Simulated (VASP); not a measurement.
Shape and ions are relaxed at each volume.

Energy against volume of IrO₂ (rutile). All values below come from vdW-DF-cx, VASP's PBE PAW potentials (set 64) (plane waves; VASP).

```tsv
V (Å³/atom)	E (eV/atom)
10.067	-5.27885
10.389	-5.30884
10.710	-5.31848
11.031	-5.31093
11.352	-5.28893
```

Problem. Fit a third-order Birch-Murnaghan equation of state.

Solution. 
```
Quantity                                        Result
---------------------------------------  -------------
volume per atom                          10.72 Å³/atom
bulk modulus                                   283 GPa
pressure derivative of the bulk modulus           4.71
```

The compound is IrO2 in the rutile structure. It was relaxed first.
